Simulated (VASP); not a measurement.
# Sn2Ru (I4/mmm) in VASP: further runs

Sn2Ru is run at these levels: PBEsol; tasks: single point.

Everything below comes from runs of VASP 6.6.1. Logs are shortened: lines on timing, memory, paths and dates and some standing lists are left out, and cuts for length are marked.

### Step 1. The cell of the first run

The structure is tetragonal, space group I4/mmm (No. 139). Conventional cell: a = 3.129 Å, b = 3.129 Å, c = 11.754 Å, α = 90.00°, β = 90.00°, γ = 90.00°. Ru (site symmetry 4/mmm) has 8 Sn at 2.76 Å and 4 Ru at 3.13 Å within 3.6 Å. Within 3.6 Å of Sn (site symmetry 4mm) lie 4 Ru at 2.76 Å and 9 Sn at 3.13 to 3.40 Å.

### Step 2. Single point, PBEsol (19.18 Å³/atom)

File INCAR:

```
SYSTEM = Sn2Ru
PREC = Accurate ; ENCUT = 520
EDIFF = 1E-6 ; ISMEAR = 0
SIGMA = 0.05 ; LREAL = .FALSE.
LASPH = .TRUE. ; NELM = 100
ALGO = Fast ; ISIF = 2
LWAVE = .FALSE. ; LCHARG = .TRUE.
GGA = PS ; LELF = .TRUE.
LVHAR = .TRUE. ; NBANDS = 28
```

File KPOINTS:

```
Automatic mesh
0
G
  12 12 12
  0 0 0
```

File POSCAR:

```
Sn2Ru
1.0
   -1.5646349272      1.5646349272      5.8768922010
    1.5646349272     -1.5646349272      5.8768922010
    1.5646349272      1.5646349272     -5.8768922010
Ru Sn
1 2
Direct
    0.0000000000      0.0000000000      0.0000000000
    0.3596704022      0.3596704022      0.0000000000
    0.6403295978      0.6403295978      0.0000000000
```

Potentials or basis: VASP PAW PBE potentials, release 64 (Ru_pv, Sn_d).

On the command line:

```bash
$ cat potpaw_PBE.64/Ru_pv/POTCAR potpaw_PBE.64/Sn_d/POTCAR > POTCAR
$ mpirun -np 1 vasp_std > vasp.out
```

OUTCAR:

```text
SYSTEM = Sn2Ru
   PREC = Accurate
   ENCUT = 520
   EDIFF = 1E-6
   ISMEAR = 0
   LREAL = .FALSE.
   LASPH = .TRUE.
   NELM = 100
   ISIF = 2
   GGA = PS

 ion  position               nearest neighbor table
   1  0.000  0.000  0.000-   3 2.76   3 2.76   2 2.76   2 2.76   3 2.76   3 2.76   2 2.76   2 2.76

   2  0.360  0.360  0.000-   1 2.76   1 2.76   1 2.76   1 2.76   3 3.30   3 3.40   3 3.40   3 3.40
                             3 3.40
   3  0.640  0.640  0.000-   1 2.76   1 2.76   1 2.76   1 2.76   2 3.30   2 3.40   2 3.40   2 3.40
                             2 3.40

  LATTYP: Found a body centered tetragonal cell.
 ALAT       =     3.1292698544
 C/A-ratio  =     3.7560788775

  Lattice vectors:

 A1 = (  -1.5646349272,   1.5646349272,   5.8768922010)
 A2 = (   1.5646349272,  -1.5646349272,   5.8768922010)
 A3 = (   1.5646349272,   1.5646349272,  -5.8768922010)

Analysis of symmetry for initial positions (statically):
=====================================================================
 Subroutine PRICEL returns:
 Original cell was already a primitive cell.

 Routine SETGRP: Setting up the symmetry group for a
 body centered tetragonal supercell.

 Subroutine GETGRP returns: Found 16 space group operations
 (whereof 16 operations were pure point group operations)
 out of a pool of 16 trial point group operations.

The static configuration has the point symmetry D_4h.

Analysis of symmetry for dynamics (positions and initial velocities):
=====================================================================
 Subroutine PRICEL returns:
 Original cell was already a primitive cell.

 Routine SETGRP: Setting up the symmetry group for a
 body centered tetragonal supercell.

 Subroutine GETGRP returns: Found 16 space group operations
 (whereof 16 operations were pure point group operations)
 out of a pool of 16 trial point group operations.

The dynamic configuration has the point symmetry D_4h.

 Subroutine INISYM returns: Found 16 space group operations
 (whereof 16 operations are pure point group operations),
 and found     1 'primitive' translations

----------------------------------------------------------------------------------------

                                     Primitive cell

  volume of cell :      57.5485

  direct lattice vectors                    reciprocal lattice vectors
    -1.564634927  1.564634927  5.876892201     0.000000000  0.319563364  0.085078981
     1.564634927 -1.564634927  5.876892201     0.319563364  0.000000000  0.085078981
     1.564634927  1.564634927 -5.876892201     0.319563364  0.319563364  0.000000000

  length of vectors
     6.279651810  6.279651810  6.279651810     0.330694990  0.330694990  0.451930843

  position of ions in fractional coordinates (direct lattice)
     0.000000000  0.000000000  0.000000000
     0.359670402  0.359670402  0.000000000
     0.640329598  0.640329598  0.000000000

  ion indices of the primitive-cell ions
   primitive index   ion index
                 1           1
                 2           2
                 3           3

----------------------------------------------------------------------------------------

 KPOINTS: Automatic mesh

Automatic generation of k-mesh.
 Grid dimensions read from file:
 generate k-points for:   12   12   12

 Generating k-lattice:

  Cartesian coordinates                     Fractional coordinates (reciprocal lattice)
     0.000000000  0.026630280  0.007089915     0.083333333  0.000000000 -0.000000000
     0.026630280  0.000000000  0.007089915     0.000000000  0.083333333 -0.000000000
     0.026630280  0.026630280  0.000000000     0.000000000  0.000000000  0.083333333

  Length of vectors
     0.027557916  0.027557916  0.037660904

  Shift w.r.t. Gamma in fractional coordinates (k-lattice)
     0.000000000  0.000000000  0.000000000

 Subroutine IBZKPT returns following result:
 ===========================================

 Found    163 irreducible k-points:

 Following reciprocal coordinates:
            Coordinates               Weight
  0.000000  0.000000  0.000000      1.000000
  0.083333  0.000000  0.000000      8.000000
  0.166667  0.000000  0.000000      8.000000
  0.250000  0.000000  0.000000      8.000000
  0.333333 -0.000000  0.000000      8.000000
  0.416667  0.000000 -0.000000      8.000000
[... 16 lines left out ...]
  0.500000  0.166667  0.000000     16.000000
 -0.416667  0.166667  0.000000     16.000000
 [... further k-points ...]
   k-points           NKPTS =    163   k-points in BZ     NKDIM =    163   number of bands    NBANDS=     28
   number of dos      NEDOS =    301   number of ions     NIONS =      3
   total plane-waves  NPLWV = 110592
   dimension x,y,z NGX =    48 NGY =   48 NGZ =   48
   dimension x,y,z NGXF=    96 NGYF=   96 NGZF=   96
   ions per type =               1   2
   NGX,Y,Z   is equivalent  to a cutoff of  12.71, 12.71, 12.71 a.u.
   NGXF,Y,Z  is equivalent  to a cutoff of  25.41, 25.41, 25.41 a.u.
 SYSTEM =  Sn2Ru
   PREC   = accura    normal or accurate (medium, high low for compatibility)
   ISTART =      0    job   : 0-new  1-cont  2-samecut
   ICHARG =      2    charge: 1-file 2-atom 10-const
   ISPIN  =      1    spin polarized calculation?
   LNONCOLLINEAR =      F non collinear calculations
   LSORBIT =      F    spin-orbit coupling
   LASPH  =      T    aspherical Exc in radial PAW
   ENCUT  =  520.0 eV  38.22 Ry    6.18 a.u.  11.68 11.68 11.68*2*pi/ulx,y,z
   NELM   =    100;   NELMIN=  2; NELMDL= -5     # of ELM steps
   EDIFF  = 0.1E-05   stopping-criterion for ELM
   LREAL  =      F    real-space projection
   EDIFFG = 0.1E-04   stopping-criterion for IOM
   NSW    =      0    number of steps for IOM
   IBRION =     -1    ionic relax: 0-MD 1-quasi-New 2-CG
   NFREE  =      0    steps in history (QN), initial steepest desc. (CG)
   ISIF   =      2    stress and relaxation
   ISYM   =      2    0-nonsym 1-usesym 2-fastsym
   POTIM  = 0.5000    time-step for ionic-motion
   TEBEG  =    0.0;   TEEND  =   0.0 temperature during run
   PSTRESS=    0.0 pullay stress
   NELECT =      42.0000    total number of electrons
   NUPDOWN=      -1.0000    fix difference up-down
   EMIN   =  10.00;   EMAX   =-10.00  energy-range for DOS
   EFERMI =   0.00;   METHOD = LEGACY
   ISMEAR =     0;   SIGMA  =   0.05  broadening in eV -4-tet -1-fermi 0-gaus
   EFERMI_NEDOS =   21; number of points for ismear=-14 and -15
   IALGO  =     68    algorithm
   IMIX   =      4    mixing-type and parameters
     AMIX     =   0.40;   BMIX     =  1.00
     AMIX_MAG =   1.60;   BMIX_MAG =  1.00
  volume/ion in A,a.u.               =      19.18       129.45
  Fermi-wavevector in a.u.,A,eV,Ry     =   1.473941  2.785344 29.558673  2.172501
  Thomas-Fermi vector in A             =   2.588773
   LORBIT       =      0    0 simple, 1 ext, 2 COOP (PROOUT), +10 PAW based schemes
   GGA     = PS    functional components
   LHFCALC =     F    Hartree Fock is set to
   AEXX    =    0.0000 exact exchange contribution
   IVDW    =     0    specifies the selected vdW correction
   LEPSILON=     F    determine dielectric tensor
   LRPA    =     F    only Hartree local field effects (RPA)
 non-spin polarized calculation
 RMM-DIIS sequential band-by-band and
 Gauss-broadening in eV      SIGMA  =   0.05
  energy-cutoff  :      520.00
  volume of cell :       57.55
 maximum number of plane-waves:      1574
   NGX = 23   NGY = 23   NGZ = 23

 number of electron      41.9999996 magnetization

 Free energy of the ion-electron system (eV)
  ---------------------------------------------------
  ext. energy  EPLUGINS =         0.00000000
  ---------------------------------------------------
  free energy    TOTEN  =       -18.60568702 eV

  energy without entropy =      -18.60437026  energy(sigma->0) =      -18.60502864

 E-fermi :  10.7342     XC(G=0): -12.1605

 val. band max:       10.7306879889   @ k =  -0.4167   0.4167   0.0000
 cond. band min:      10.7482583688   @ k =  -0.2500   0.3333   0.1667
 fundamental gap:      0.0175703798
 Fermi energy:        10.7341695046

 k-point     1 :       0.0000    0.0000    0.0000
  band No.  band energies     occupation
      1     -31.2953      2.00000
      2     -31.2953      2.00000
      3     -31.1999      2.00000
      4     -10.6172      2.00000
      5     -10.5937      2.00000
      6     -10.4430      2.00000
[... 20 lines left out ...]
     27      18.6224      0.00000
     28      19.1808      0.00000

 k-point     2 :       0.0833    0.0000    0.0000
  band No.  band energies     occupation
      1     -31.3041      2.00000
      2     -31.2945      2.00000
      3     -31.1990      2.00000
      4     -10.6036      2.00000
      5     -10.5802      2.00000
      6     -10.4381      2.00000
[... 20 lines left out ...]
     27      18.9672      0.00000
     28      20.5758      0.00000

 k-point     3 :       0.1667    0.0000    0.0000
  band No.  band energies     occupation
      1     -31.3280      2.00000
      2     -31.2924      2.00000
      3     -31.1964      2.00000
      4     -10.5698      2.00000
      5     -10.5484      2.00000
      6     -10.4204      2.00000
[... 20 lines left out ...]
     27      19.2303      0.00000
     28      21.0436      0.00000

 k-point     4 :       0.2500    0.0000    0.0000
  band No.  band energies     occupation
      1     -31.3606      2.00000
      2     -31.2896      2.00000
      3     -31.1929      2.00000
      4     -10.5342      2.00000
      5     -10.5167      2.00000
      6     -10.3897      2.00000
[... 578 lines left out ...]
     27      17.9444      0.00000
     28      19.6204      0.00000

 k-point    23 :       0.5000    0.1667    0.0000
  band No.  band energies     occupation
      1     -31.4216      2.00000
      2     -31.3158      2.00000
      3     -31.1827      2.00000
      4     -10.4451      2.00000
      5     -10.4388      2.00000
      6     -10.4124      2.00000
[... 20 lines left out ...]
     27      17.8710      0.00000
     28      19.7169      0.00000

 k-point    24 :      -0.4167    0.1667    0.0000
  band No.  band energies     occupation
      1     -31.4130      2.00000
      2     -31.3166      2.00000
      3     -31.1836      2.00000
      4     -10.4384      2.00000
      5     -10.4340      2.00000
      6     -10.4119      2.00000
[... 20 lines left out ...]
     27      18.2407      0.00000
     28      19.7300      0.00000

 [... further k-points ...]
[... 5 lines left out ...]
  --------------------------------------------------------------------------------------
  -------------------------------------------------------------------------------------
  Total        1.4067693      1.4067693      1.4095473      0.0000000      0.0000000      0.0000000
  in kB       39.1651418     39.1651418     39.2424831      0.0000000      0.0000000      0.0000000
  external PRESSURE =      39.1909222 kB  Pullay stress =       0.0000000 kB

 VOLUME and BASIS-vectors are now :
 -----------------------------------------------------------------------------
  energy-cutoff  :      520.00
  volume of cell :       57.55
      direct lattice vectors                 reciprocal lattice vectors
    -1.564634927  1.564634927  5.876892201     0.000000000  0.319563364  0.085078981
     1.564634927 -1.564634927  5.876892201     0.319563364  0.000000000  0.085078981
     1.564634927  1.564634927 -5.876892201     0.319563364  0.319563364  0.000000000

 POSITION                                       TOTAL-FORCE (eV/Angst)
 -----------------------------------------------------------------------------------
      0.00000      0.00000      0.00000         0.000000      0.000000     -0.000000
      0.00000      0.00000      4.22749        -0.000000     -0.000000     -0.010142
      0.00000      0.00000      7.52630        -0.000000     -0.000000      0.010142
 -----------------------------------------------------------------------------------
    total drift:                               -0.000000      0.000000     -0.000000

  FREE ENERGIE OF THE ION-ELECTRON SYSTEM (eV)
  ---------------------------------------------------
  free  energy   TOTEN  =       -18.6056870166 eV

  energy  without entropy=      -18.6043702566  energy(sigma->0) =      -18.60502864
```

Wall time 14 min (1 thread of Intel Xeon Platinum 8488C (Sapphire Rapids), shared host); peak memory 0.48 GiB.

What came out:

```yaml
Free_energy: -18.6057 eV
Pressure: 3.9 GPa
Largest_force: 0.010 eV/Å
Band_gap_on_the_k_mesh: zero (bands 21 and 22 overlap by 1.47 eV)
```

Forces in eV/Å, atoms in the order of the input:
```
Ru   0.000  0.000  0.000
Sn   0.000  0.000 -0.010
Sn   0.000  0.000  0.010
```

Caveat: the cell stands under pressure; the PAW data sets were made with another functional, which shifts forces and pressure a little; spin-orbit coupling is left out, which moves the levels of the heavy elements.

### Step 3. Single point, PBEsol (19.58 Å³/atom)

This run uses another cell than the first one, of 19.58 Å³/atom.

File INCAR:

```
PREC = Accurate
ENCUT = 520
EDIFF = 1E-6
ISMEAR = 0
SIGMA = 0.05
LREAL = False
LASPH = True
NELM = 100
ALGO = Fast
ISIF = 2
LWAVE = False
LCHARG = False
GGA = PS
NBANDS = 28
```

File KPOINTS:

```
regular mesh
0
Gamma
  12 12 12
```

File POSCAR:

```
Sn2Ru
1.0
   -1.5729745247      1.5729745247      5.9358816132
    1.5729745247     -1.5729745247      5.9358816132
    1.5729745247      1.5729745247     -5.9358816132
Ru Sn
1 2
Direct
    0.0000000000      0.0000000000      0.0000000000
    0.3607781653      0.3607781653      0.0000000000
    0.6392218347      0.6392218347      0.0000000000
```

Potentials or basis: VASP PAW PBE potentials, release 64 (Ru_pv, Sn_d).

On the command line:

```bash
$ cat potpaw_PBE.64/Ru_pv/POTCAR potpaw_PBE.64/Sn_d/POTCAR > POTCAR
$ mpirun -np 1 vasp_std > vasp.out
```

Wall time 17 min (1 thread of Intel Xeon Platinum 8488C (Sapphire Rapids), shared host); peak memory 0.49 GiB.

Results (log left out):

* Free energy: -18.6274 eV
* Pressure: 1.9 GPa
* Largest force: 0.004 eV/Å
* Band gap on the k mesh: zero (bands 21 and 22 overlap by 1.46 eV)

Forces in eV/Å, atoms in the order of the input:
```
Ru   0.000  0.000  0.000
Sn   0.000  0.000 -0.004
Sn   0.000  0.000  0.004
```

Stress tensor (GPa, compression positive):
```
1.80 0.00 0.00
0.00 1.80 0.00
0.00 0.00 2.00
```

Levels at points of the mesh, in eV from the Fermi level:
```
           k point  band 19  band 20  band 21  band 22  band 23  band 24
(0.00, 0.00, 0.00)    -1.37    -0.90    -0.27     5.25     5.25     5.40
(0.50, 0.00, 0.00)    -1.67    -0.99    -0.73    -0.07     1.17     4.53
(0.50, 0.50, 0.00)    -1.73    -1.62    -0.42     0.72     1.26     2.82
(0.50, 0.50, 0.50)    -1.28    -1.00    -0.27     2.30     3.86     3.86
```

Caveat: the PAW data sets were made with another functional, which shifts forces and pressure a little; spin-orbit coupling is left out, which moves the levels of the heavy elements.
